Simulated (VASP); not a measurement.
Output of a VASP run:

**OUTCAR**
```
 ion  position               nearest neighbor table
   1  0.333  0.667  0.250-   2 3.15   2 3.15   2 3.19   2 3.19   2 3.23   2 3.23
   2  0.690  0.357  0.750-   1 3.15   1 3.15   1 3.19   1 3.19   1 3.23   1 3.23
  LATTYP: Found a hexagonal cell.
 ALAT       =     3.2288926399
 C/A-ratio  =     1.6021943045
 Subroutine PRICEL returns:
 Original cell was already a primitive cell.
 Subroutine GETGRP returns: Found  4 space group operations
The static configuration has the point symmetry C_1 .
 The point group associated with its full space group is C_2h.
The dynamic configuration has the point symmetry C_1 .
 Subroutine INISYM returns: Found  4 space group operations
 Subroutine IBZKPT returns following result:
 Found    370 irreducible k-points:

 Following reciprocal coordinates:
            Coordinates               Weight
  0.000000  0.000000  0.000000      1.000000
  0.083333  0.000000  0.000000      2.000000
  0.000000  0.083333  0.000000      2.000000
 -0.083333  0.083333  0.000000      2.000000
  0.166667 -0.000000  0.000000      2.000000
 -0.000000  0.166667  0.000000      2.000000
 -0.166667  0.166667  0.000000      2.000000
  0.250000 -0.000000  0.000000      2.000000
 -0.000000  0.250000  0.000000      2.000000
 -0.250000  0.250000  0.000000      2.000000
  0.333333 -0.000000  0.000000      2.000000
 -0.000000  0.333333  0.000000      2.000000
 -0.333333  0.333333  0.000000      2.000000
  0.416667 -0.000000  0.000000      2.000000
 -0.000000  0.416667  0.000000      2.000000
 -0.416667  0.416667  0.000000      2.000000
  0.500000 -0.000000  0.000000      1.000000
 -0.000000  0.500000  0.000000      1.000000
  0.500000  0.500000  0.000000      1.000000
  0.083333  0.083333  0.000000      2.000000
 -0.083333  0.166667  0.000000      2.000000
 -0.166667  0.083333  0.000000      2.000000
  0.166667  0.083333  0.000000      2.000000
 -0.083333  0.250000  0.000000      2.000000
 -0.250000  0.166667  0.000000      2.000000
 -0.166667  0.250000  0.000000      2.000000
  0.083333  0.166667  0.000000      2.000000
  0.250000 -0.083333  0.000000      2.000000
  0.250000  0.083333  0.000000      2.000000
 -0.083333  0.333333  0.000000      2.000000
 -0.333333  0.250000  0.000000      2.000000
 -0.250000  0.333333  0.000000      2.000000
  0.083333  0.250000  0.000000      2.000000
  0.333333 -0.083333  0.000000      2.000000
  0.333333  0.083333  0.000000      2.000000
 -0.083333  0.416667  0.000000      2.000000
 -0.416667  0.333333  0.000000      2.000000
 -0.333333  0.416667  0.000000      2.000000
  0.083333  0.333333  0.000000      2.000000
  0.416667 -0.083333  0.000000      2.000000
   k-points           NKPTS =    370   k-points in BZ     NKDIM =    370   number of bands    NBANDS=     16
   number of dos      NEDOS =    301   number of ions     NIONS =      2
   total plane-waves  NPLWV =  23040
   dimension x,y,z NGX =    24 NGY =   24 NGZ =   40
   dimension x,y,z NGXF=    48 NGYF=   48 NGZF=   80
   ions per type =               2
   PREC   = accura    normal or accurate (medium, high low for compatibility)
   ISTART =      0    job   : 0-new  1-cont  2-samecut
   ICHARG =      2    charge: 1-file 2-atom 10-const
   ISPIN  =      1    spin polarized calculation?
   LNONCOLLINEAR =      F non collinear calculations
   LSORBIT =      F    spin-orbit coupling
   INIWAV =      1    electr: 0-lowe 1-rand  2-diag
   ENCUT  =  480.0 eV  35.28 Ry    5.94 a.u.   5.77  5.77  9.24*2*pi/ulx,y,z
   NELM   =    100;   NELMIN=  2; NELMDL= -5     # of ELM steps
   EDIFF  = 0.1E-06   stopping-criterion for ELM
   LREAL  =      F    real-space projection
   NLSPLINE    = F    spline interpolate recip. space projectors
   LMAXMIX     =    4 max onsite mixed and CHGCAR
   VOSKOWN=      0    Vosko Wilk Nusair interpolation
   EDIFFG = 0.1E-05   stopping-criterion for IOM
   NSW    =      0    number of steps for IOM
...
```

### OSZICAR
```
       N       E                     dE             d eps       ncg     rms          rms(c)
DAV:   1     0.207239989709E+03    0.20724E+03   -0.13088E+04 11848   0.140E+03
DAV:   2    -0.366600734182E+01   -0.21091E+03   -0.20912E+03 14880   0.401E+02
DAV:   3    -0.175063756875E+02   -0.13840E+02   -0.13743E+02 22640   0.761E+01
DAV:   4    -0.177446191151E+02   -0.23824E+00   -0.23803E+00 12744   0.112E+01
DAV:   5    -0.177514391772E+02   -0.68201E-02   -0.68197E-02 18912   0.127E+00    0.142E+01
DAV:   6    -0.171472205244E+02    0.60422E+00   -0.96900E-01 12264   0.869E+00    0.558E+00
DAV:   7    -0.170292938169E+02    0.11793E+00   -0.63426E-01 17264   0.612E+00    0.113E+00
DAV:   8    -0.170350212490E+02   -0.57274E-02   -0.38778E-02 15512   0.167E+00    0.298E-01
DAV:   9    -0.170352914609E+02   -0.27021E-03   -0.20359E-03 14256   0.484E-01    0.367E-02
DAV:  10    -0.170352449908E+02    0.46470E-04   -0.55584E-05 17560   0.507E-02    0.236E-02
DAV:  11    -0.170352443874E+02    0.60341E-06   -0.11317E-05 12904   0.432E-02    0.355E-03
DAV:  12    -0.170352444163E+02   -0.28836E-07   -0.41012E-07 14320   0.470E-03
   1 F= -.17035244E+02 E0= -.17035170E+02  d E =-.224663E-03
```

File OUTCAR:
```
------------------------ aborting loop because EDIFF is reached ----------------------------------------
  FORCE on cell =-STRESS in cart. coord.  units (eV):
  Direction    XX          YY          ZZ          XY          YZ          ZX
  --------------------------------------------------------------------------------------
  Total        0.1036227      0.0755125      0.0064270     -0.1333592      0.0000000      0.0000000
  in kB        3.5543380      2.5901388      0.2204497     -4.5743224      0.0000000      0.0000000
  external PRESSURE =       2.1216422 kB  Pullay stress =       0.0000000 kB
  volume of cell :       46.71
      direct lattice vectors                 reciprocal lattice vectors
     1.614446343 -2.796303039  0.000000000     0.309703696 -0.178807516  0.000000000
     1.614446343  2.796303039  0.000000000     0.309703696  0.178807516  0.000000000
     0.000000000  0.000000000  5.173313398     0.000000000  0.000000000  0.193299714
 POSITION                                       TOTAL-FORCE (eV/Angst)
 -----------------------------------------------------------------------------------
      1.61445      0.93210      1.29333         0.083397     -0.002783      0.000000
      1.68945     -0.93210      3.87999        -0.083397      0.002783      0.000000
 -----------------------------------------------------------------------------------
    total drift:                               -0.000000     -0.000000      0.000000
  FREE ENERGIE OF THE ION-ELECTRON SYSTEM (eV)
  ---------------------------------------------------
  free  energy   TOTEN  =       -17.0352444163 eV

  energy  without entropy=      -17.0350197533  energy(sigma->0) =      -17.03516953
```
(Selected blocks of OUTCAR.)

POSCAR:
```
Zr
1
    1.6144463434    -2.7963030387     0.0000000000
    1.6144463434     2.7963030387     0.0000000000
    0.0000000000    -0.0000000000     5.1733133976
Zr
2
Direct
  0.3333330000   0.6666670000   0.2500000000
  0.6898947772   0.3565607772   0.7500000000
```

Task: Write an INCAR and KPOINTS that could have produced this output.

Result: This is not unique; one that fits is the input of the run itself, PBE GGA, plane waves, VASP's PBE PAW potentials (set 64).

**KPOINTS**
```
Regular mesh
0
Gamma
  12 12 8
0 0 0
```

### INCAR
```
# general
SYSTEM   =  Zr
PREC     =  Accurate
ENCUT    =  480
LREAL    =  .FALSE.
LASPH    =  .TRUE.

# electronic loop
EDIFF    =  1E-7
NELM     =  100
ALGO     =  Normal
LMAXMIX  =  4

# smearing
ISMEAR   =  1
SIGMA    =  0.1

# functional
GGA      =  PE

# ions
ISIF     =  2

# output
LWAVE    =  .FALSE.
LCHARG   =  .FALSE.
```

POTCAR, in this order: Zr_sv (PBE.64 set). Program: vasp_std.

The compound is Zr in the hcp structure. This cell was strained or had an atom moved on purpose.
